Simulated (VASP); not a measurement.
OSZICAR of a VASP run on FeAl (CsCl type):

**OSZICAR**
```
       N       E                     dE             d eps       ncg     rms          rms(c)
DAV:   1     0.316940806279E+02    0.31694E+02   -0.50772E+03  1528   0.124E+03
DAV:   2    -0.134502529362E+02   -0.45144E+02   -0.43490E+02  1528   0.181E+02
DAV:   3    -0.145539937317E+02   -0.11037E+01   -0.10848E+01  1789   0.390E+01
DAV:   4    -0.145764204613E+02   -0.22427E-01   -0.22409E-01  1905   0.502E+00
DAV:   5    -0.145769181483E+02   -0.49769E-03   -0.49767E-03  1798   0.661E-01    0.142E+01
DAV:   6    -0.163409969706E+02   -0.17641E+01   -0.72263E+01  1708   0.135E+02    0.173E+01
DAV:   7    -0.126458103636E+02    0.36952E+01   -0.34578E+01  1664   0.833E+01    0.251E+00
DAV:   8    -0.126126824994E+02    0.33128E-01   -0.21073E-01  1663   0.583E+00    0.142E+00
DAV:   9    -0.125983073306E+02    0.14375E-01   -0.41300E-02  1842   0.310E+00    0.334E-01
DAV:  10    -0.125979440798E+02    0.36325E-03   -0.92765E-04  1969   0.435E-01    0.161E-01
DAV:  11    -0.125979280090E+02    0.16071E-04   -0.21198E-05  1635   0.435E-02    0.886E-03
DAV:  12    -0.125979273766E+02    0.63241E-06   -0.54719E-06  2129   0.337E-02    0.511E-03
DAV:  13    -0.125979273230E+02    0.53622E-07   -0.12268E-07   840   0.422E-03
   1 F= -.12597927E+02 E0= -.12597671E+02  d E =-.768778E-03
```

### Question
Which electronic solver shows in the log?

### Answer
It is blocked Davidson (ALGO = Normal, or the opening steps of other solvers). The INCAR had ALGO = Normal.

### Question
How was spin treated?

### Answer
Without spin polarisation: there is no mag entry.

### Question
Can the final energy be trusted as converged?

### Answer
The calculation finished and met its thresholds. It stopped with EDIFF = 1E-7, NELM = 100 (PBE GGA, plane waves, VASP's PBE PAW potentials (set 64)).

The compound is FeAl in the CsCl type structure. This cell is one point of a volume scan, at 0.97 of the reference volume. The run is not spin-polarised, so no magnetic state was tried. The electron count is odd and the run is not spin-polarised, which forces a metal.
